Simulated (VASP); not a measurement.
# MnF2 with PBE + U: from relaxation to properties, part 12 of 13

Aim: relax MnF2 with PBE + U, compute its properties on that cell and hold them against experiment. The start is a cell from a database of measured crystal structures.

VASP 6.6.1, plane waves and PAW; the level of theory is named at each step.

Still holding for the runs below: The magnetic order is the lowest of the few collinear ones that converged above; longer or canted patterns were not tried.

So far, gap on the k-mesh (eV): step 2 (magnetic order: ferromagnetic) 2.75; step 6 (magnetic order: antiferromagnetic, q = (1/2, 1/2, 0)) 3.53; step 8 (full relaxation (PBE + U)) 3.87; step 9 (second relaxation) 3.87; step 12 (total and projected DOS (PBE + U)) 3.87. The relaxed cell has a = 4.967, c = 3.353 Å (conventional setting).

### Step 14. Optical spectrum (PBE + U)

Level of this step: PBE, DFT+U (Mn d 5 eV), spin-polarised from an antiferromagnetic start; plane waves and PAW (Mn_pv, F) (VASP).

LOPTICS sums transitions from filled to empty bands. The mesh is finer than in the run before. NBANDS is raised for it.

Contents of INCAR:

```
SYSTEM = MnF2
PREC = Accurate
ENCUT = 520
EDIFF = 1E-06
NELM = 100
ISMEAR = 0
SIGMA = 0.05
LREAL = .FALSE.
ALGO = Normal
GGA = PE
NBANDS = 75
ISPIN = 2
MAGMOM = 4.702 -4.702 -0.015 0.015 -0.015 0.015
LDAU = .TRUE.
LDAUTYPE = 2
LDAUL = 2 -1
LDAUU = 5 0
LDAUJ = 0 0
LDAUPRINT = 1
LASPH = .TRUE.
LMAXMIX = 4
LORBIT = 11
LWAVE = .FALSE.
LCHARG = .FALSE.
KPAR = 8
LOPTICS = .TRUE.
NEDOS = 1500
CSHIFT = 0.1
```

Contents of POSCAR:

```
MnF2
1.0
    4.9671837439      0.0000000000      0.0000000000
    0.0000000000      4.9671837439      0.0000000000
    0.0000000000      0.0000000000      3.3528814683
Mn F
2 4
Direct
    0.0000000000      0.0000000000      0.0000000000
    0.5000000000      0.5000000000      0.5000000000
    0.3049592447      0.3049592447      0.0000000000
    0.1950407553      0.8049592447      0.5000000000
    0.6950407553      0.6950407553      0.0000000000
    0.8049592447      0.1950407553      0.5000000000
```

Contents of KPOINTS:

```
Automatic mesh
0
Gamma
6 6 9
0 0 0
```

The projector-augmented-wave data sets are Mn_pv and F (PBE family, release 64).

The run is started by

```
$ mpirun -np 8 vasp_std
```

What it wrote:

```text
[... set-up lines as in an earlier step ...]
 entering main loop
       N       E                     dE             d eps       ncg     rms          rms(c)
DAV:   1     0.612190772702E+03    0.61219E+03   -0.24110E+04 15080   0.804E+02
DAV:   2     0.201982945116E+02   -0.59199E+03   -0.54163E+03 15032   0.271E+02
DAV:   3    -0.367234388958E+02   -0.56922E+02   -0.55271E+02 17035   0.924E+01
DAV:   4    -0.376188064366E+02   -0.89537E+00   -0.89379E+00 17140   0.114E+01
DAV:   5    -0.376240658713E+02   -0.52594E-02   -0.52579E-02 18512   0.867E-01    0.197E+01
DAV:   6    -0.363185347679E+02    0.13055E+01   -0.41000E+00 16926   0.169E+01    0.165E+01
DAV:   7    -0.373120903228E+02   -0.99356E+00   -0.10859E+00 16750   0.740E+00    0.938E+00
DAV:   8    -0.370006429325E+02    0.31145E+00   -0.20350E-01 15921   0.390E+00    0.730E+00
DAV:   9    -0.375601362161E+02   -0.55949E+00   -0.85834E-02 16190   0.179E+00    0.771E-01
DAV:  10    -0.375847896743E+02   -0.24653E-01   -0.17081E-02 17755   0.495E-01    0.387E-01
DAV:  11    -0.375848051675E+02   -0.15493E-04   -0.54134E-04 16989   0.125E-01    0.241E-01
DAV:  12    -0.375853159348E+02   -0.51077E-03   -0.29771E-04 16011   0.159E-01    0.922E-02
DAV:  13    -0.375853713444E+02   -0.55410E-04   -0.14683E-04 17076   0.443E-02    0.603E-02
DAV:  14    -0.375853696525E+02    0.16919E-05   -0.78773E-06 17208   0.250E-02    0.132E-02
DAV:  15    -0.375853713355E+02   -0.16829E-05   -0.28664E-06 16551   0.824E-03    0.839E-03
DAV:  16    -0.375853715500E+02   -0.21454E-06   -0.26965E-07 13931   0.227E-03
   1 F= -.37585372E+02 E0= -.37585372E+02  d E =-.132397E-11  mag=     0.0000
 optical routines
 imaginary and real dielectric function
 recalculating local potential from charge density
 direction            1
 direction            2
 direction            3
```

The job ended after 53 s (8 MPI ranks of AMD EPYC 9R45, shared host; peak memory 7.5 GiB; 6.9 min of CPU time).

From OUTCAR (step 14):

```text
   k-points           NKPTS =     50   k-points in BZ     NKDIM =     50   number of bands    NBANDS=     75

   NELECT =      54.0000    total number of electrons

atom =   1  type =  1  l = 2

 onsite density matrix

spin component  1

  0.9706  0.0000 -0.0167  0.0000  0.0000
  0.0000  0.9658  0.0000 -0.0151  0.0000
 -0.0167  0.0000  0.9607  0.0000 -0.0000
  0.0000 -0.0151  0.0000  0.9658  0.0000
  0.0000  0.0000 -0.0000  0.0000  0.9508

spin component  2

  0.0380  0.0000 -0.0211  0.0000 -0.0000
  0.0000  0.0313  0.0000 -0.0186  0.0000
 -0.0211  0.0000  0.0262  0.0000 -0.0000
  0.0000 -0.0186  0.0000  0.0313  0.0000
 -0.0000  0.0000 -0.0000  0.0000  0.0112

 occupancies and eigenvectors

  o =  0.0102  v =  0.0000  0.0000  0.0000  0.0000  0.0000 -0.6049 -0.0000 -0.7963  0.0000 -0.0000      0.0000  0.0000  0.0000  0.0000  0.0000  0.0000  0.0000  0.0000  0.0000  0.0000
  o =  0.0112  v =  0.0000  0.0000  0.0000  0.0000  0.0000 -0.0000  0.0000 -0.0000  0.0000  1.0000      0.0000  0.0000  0.0000  0.0000  0.0000  0.0000  0.0000  0.0000  0.0000  0.0000
  o =  0.0127  v =  0.0000  0.0000  0.0000  0.0000  0.0000  0.0000 -0.7071  0.0000 -0.7071  0.0000      0.0000  0.0000  0.0000  0.0000  0.0000  0.0000  0.0000  0.0000  0.0000  0.0000
  o =  0.0499  v =  0.0000  0.0000  0.0000  0.0000  0.0000  0.0000  0.7071  0.0000 -0.7071 -0.0000      0.0000  0.0000  0.0000  0.0000  0.0000  0.0000  0.0000  0.0000  0.0000  0.0000
  o =  0.0540  v =  0.0000  0.0000  0.0000  0.0000  0.0000 -0.7963 -0.0000  0.6049  0.0000 -0.0000      0.0000  0.0000  0.0000  0.0000  0.0000  0.0000  0.0000  0.0000  0.0000  0.0000
  o =  0.9482  v = -0.5979  0.0000 -0.8015  0.0000 -0.0000  0.0000  0.0000  0.0000  0.0000  0.0000      0.0000  0.0000  0.0000  0.0000  0.0000  0.0000  0.0000  0.0000  0.0000  0.0000
  o =  0.9507  v = -0.0000 -0.7071 -0.0000 -0.7071  0.0000  0.0000  0.0000  0.0000  0.0000  0.0000      0.0000  0.0000  0.0000  0.0000  0.0000  0.0000  0.0000  0.0000  0.0000  0.0000
  o =  0.9508  v =  0.0000 -0.0000  0.0000 -0.0000 -1.0000  0.0000  0.0000  0.0000  0.0000  0.0000      0.0000  0.0000  0.0000  0.0000  0.0000  0.0000  0.0000  0.0000  0.0000  0.0000
  o =  0.9809  v =  0.0000 -0.7071  0.0000  0.7071 -0.0000  0.0000  0.0000  0.0000  0.0000  0.0000      0.0000  0.0000  0.0000  0.0000  0.0000  0.0000  0.0000  0.0000  0.0000  0.0000
  o =  0.9831  v = -0.8015  0.0000  0.5979  0.0000 -0.0000  0.0000  0.0000  0.0000  0.0000  0.0000      0.0000  0.0000  0.0000  0.0000  0.0000  0.0000  0.0000  0.0000  0.0000  0.0000

atom =   2  type =  1  l = 2

 onsite density matrix

spin component  1

  0.0380  0.0000  0.0211  0.0000  0.0000
  0.0000  0.0313  0.0000  0.0186  0.0000
  0.0211  0.0000  0.0262  0.0000  0.0000
  0.0000  0.0186  0.0000  0.0313  0.0000
  0.0000  0.0000  0.0000  0.0000  0.0112

spin component  2

  0.9706  0.0000  0.0167  0.0000 -0.0000
  0.0000  0.9658  0.0000  0.0151  0.0000
  0.0167  0.0000  0.9607  0.0000 -0.0000
  0.0000  0.0151  0.0000  0.9658  0.0000
 -0.0000  0.0000 -0.0000  0.0000  0.9508

 occupancies and eigenvectors

  o =  0.0102  v = -0.6049  0.0000  0.7963  0.0000 -0.0000  0.0000  0.0000  0.0000  0.0000  0.0000      0.0000  0.0000  0.0000  0.0000  0.0000  0.0000  0.0000  0.0000  0.0000  0.0000
  o =  0.0112  v = -0.0000 -0.0000  0.0000  0.0000  1.0000  0.0000  0.0000  0.0000  0.0000  0.0000      0.0000  0.0000  0.0000  0.0000  0.0000  0.0000  0.0000  0.0000  0.0000  0.0000
  o =  0.0127  v =  0.0000  0.7071  0.0000 -0.7071  0.0000  0.0000  0.0000  0.0000  0.0000  0.0000      0.0000  0.0000  0.0000  0.0000  0.0000  0.0000  0.0000  0.0000  0.0000  0.0000
  o =  0.0499  v =  0.0000 -0.7071  0.0000 -0.7071 -0.0000  0.0000  0.0000  0.0000  0.0000  0.0000      0.0000  0.0000  0.0000  0.0000  0.0000  0.0000  0.0000  0.0000  0.0000  0.0000
  o =  0.0540  v = -0.7963  0.0000 -0.6049  0.0000 -0.0000  0.0000  0.0000  0.0000  0.0000  0.0000      0.0000  0.0000  0.0000  0.0000  0.0000  0.0000  0.0000  0.0000  0.0000  0.0000
  o =  0.9482  v =  0.0000  0.0000  0.0000  0.0000  0.0000 -0.5979  0.0000  0.8015  0.0000 -0.0000      0.0000  0.0000  0.0000  0.0000  0.0000  0.0000  0.0000  0.0000  0.0000  0.0000
  o =  0.9507  v =  0.0000  0.0000  0.0000  0.0000  0.0000  0.0000  0.7071  0.0000 -0.7071  0.0000      0.0000  0.0000  0.0000  0.0000  0.0000  0.0000  0.0000  0.0000  0.0000  0.0000
  o =  0.9508  v =  0.0000  0.0000  0.0000  0.0000  0.0000  0.0000  0.0000 -0.0000 -0.0000 -1.0000      0.0000  0.0000  0.0000  0.0000  0.0000  0.0000  0.0000  0.0000  0.0000  0.0000
  o =  0.9809  v =  0.0000  0.0000  0.0000  0.0000  0.0000  0.0000 -0.7071  0.0000 -0.7071  0.0000      0.0000  0.0000  0.0000  0.0000  0.0000  0.0000  0.0000  0.0000  0.0000  0.0000
  o =  0.9831  v =  0.0000  0.0000  0.0000  0.0000  0.0000 -0.8015  0.0000 -0.5979  0.0000  0.0000      0.0000  0.0000  0.0000  0.0000  0.0000  0.0000  0.0000  0.0000  0.0000  0.0000

 E-fermi :   0.7770

 spin component 1
 k-point     1 :       0.0000    0.0000    0.0000
  band No.  band energies     occupation
    ...
     23      -1.2655      1.00000
     24      -1.2156      1.00000
     25      -0.9118      1.00000
     26       0.0607      1.00000
     27       0.5224      1.00000
     28       4.4165      0.00000
     29       6.8600      0.00000
     30       7.4446      0.00000
     31       7.5403      0.00000
     32       8.1370      0.00000
    ...

 k-point     2 :       0.1667    0.0000    0.0000
  band No.  band energies     occupation
    ...
     23      -1.3145      1.00000
     24      -1.1955      1.00000
     25      -0.8706      1.00000
     26       0.1469      1.00000
     27       0.5299      1.00000
     28       4.7267      0.00000
     29       6.8742      0.00000
     30       7.4421      0.00000
     31       7.5329      0.00000
     32       8.0946      0.00000
    ...

  Total       -0.0103687     -0.0103687     -0.0608381      0.0000000      0.0000000      0.0000000
  in kB       -0.2008147     -0.2008147     -1.1782771      0.0000000      0.0000000      0.0000000
  external PRESSURE =      -0.5266355 kB  Pullay stress =       0.0000000 kB

 POSITION                                       TOTAL-FORCE (eV/Angst)
 -----------------------------------------------------------------------------------
      0.00000      0.00000      0.00000         0.000000      0.000000      0.000000
      2.48359      2.48359      1.67644         0.000000      0.000000      0.000000
      1.51479      1.51479      0.00000        -0.001783     -0.001783     -0.000000
      0.96880      3.99838      1.67644         0.001783     -0.001783     -0.000000
      3.45240      3.45240      0.00000         0.001783      0.001783      0.000000
      3.99838      0.96880      1.67644        -0.001783      0.001783      0.000000
 -----------------------------------------------------------------------------------
    total drift:                                0.000000      0.000000     -0.000000

  FREE ENERGIE OF THE ION-ELECTRON SYSTEM (eV)
  ---------------------------------------------------
  free  energy   TOTEN  =       -37.5853715500 eV

  energy  without entropy=      -37.5853715500  energy(sigma->0) =      -37.58537155

 plasma frequency squared (from intraband transitions) (eV^2)
  --------------------------------------------------------------------------------------
       0.000       0.000       0.000
       0.000       0.000       0.000
       0.000       0.000       0.000

[... 9 parts as in an earlier step ...]

[... 10 further parts left out ...]
```

These are independent-particle spectra without excitons or local fields, and fine structure depends on the mesh and on CSHIFT.

This step gave:

| Item | Value |
| --- | --- |
| bands | 75 |
| irreducible k points | 50 |
| Fermi energy | 0.777 eV |
| pressure | -0.05266 GPa |
| valence top at k | 0.5, 0, 0 |
| gap on the k-mesh | 3.864 eV |

The imaginary dielectric function has structure finer than the step of the table below, so its rows give means over 1 eV, whole bins alone (the curve runs from 0 to 24.9 eV). Peaks (eV: height): xx 8.3: 1.68, 9.0: 1.77, 10.8: 1.83, 16.1: 1.43; zz 9.0: 2.37, 9.9: 2.53, 10.5: 2.48, 14.2: 1.52.

Imaginary dielectric function against photon energy; means over each step:

```csv
photon energy (eV),xx,zz
1,0.00220,0.00241
2,0.00483,0.00530
3,0.00883,0.00972
4,0.0229,0.0299
5,0.103,0.119
6,0.330,0.307
7,1.01,1.02
8,1.53,1.52
9,1.54,1.99
10,1.55,2.20
11,1.59,1.82
12,1.20,1.31
13,1.18,1.20
14,1.11,1.35
15,1.26,1.26
16,1.35,1.20
17,1.17,1.21
18,1.22,1.05
19,1.04,0.894
20,0.847,0.856
21,0.694,0.814
22,0.646,0.642
23,0.642,0.530
24,0.620,0.494
```

Table of real dielectric function by photon energy:

```csv
photon energy (eV),xx,zz
0,2.25,2.34
1,2.26,2.35
2,2.29,2.39
3,2.36,2.46
4,2.48,2.60
5,2.65,2.79
6,2.97,3.15
7,3.03,3.35
8,2.55,2.89
9,2.34,2.69
10,1.95,1.50
11,1.30,1.04
12,1.42,1.08
13,1.37,1.22
14,1.39,1.43
15,1.40,1.07
16,1.20,1.11
17,1.03,0.752
18,0.838,0.878
19,0.838,0.739
20,0.678,0.767
21,0.659,0.609
22,0.811,0.628
23,0.841,0.679
24,0.832,0.761
```

### Step 15. Core-level energies (PBE + U)

Core levels shift with the potential at each site, so they tell like atoms on unlike sites apart.

INCAR: that of step 14 with these lines changed.

```diff
@@ -10,3 +10,3 @@
 GGA = PE
-NBANDS = 75
+NBANDS = 36
 ISPIN = 2
@@ -25,4 +25,2 @@
 KPAR = 8
-LOPTICS = .TRUE.
-NEDOS = 1500
-CSHIFT = 0.1
+ICORELEVEL = 1
```

POSCAR is that of step 14.

Contents of KPOINTS:

```
Automatic mesh
0
Gamma
5 5 7
0 0 0
```

The run is started by

```
$ mpirun -np 8 vasp_std
```

What it wrote:

```text
[... set-up lines as in an earlier step ...]
 entering main loop
       N       E                     dE             d eps       ncg     rms          rms(c)
[... 15 cycles as in an earlier step ...]
DAV:  16    -0.375853830205E+02   -0.21542E-05   -0.47454E-06  3736   0.295E-02    0.343E-03
DAV:  17    -0.375853833121E+02   -0.29154E-06   -0.17107E-06  2472   0.933E-03
   1 F= -.37585383E+02 E0= -.37585383E+02  d E =-.109979E-19  mag=     0.0000
```

It took 15 s on 8 MPI ranks; peak memory 2.4 GiB; 1.9 min of CPU time.

(Part 12 of 13 ends here.)

[Lines on the potential files, build, host, timing and source positions are cut from VASP's logs without a mark.]

[Logs are printed without paths, hosts, clocks, repeated set-up lines and the standing remarks that a program may print on its own settings, such as how far it seeks lower states.]

[Hosts, paths, dates, database ids (printed as entryN), source tags and the programs' standing remarks are cut or masked in the printed files.]

[A measured line is paired with the nearest computed mode of its activity, which favours agreement.]

[In band tables of VASP the shares of atoms and orbitals are scaled to a sum of 1 inside the atoms' spheres.]
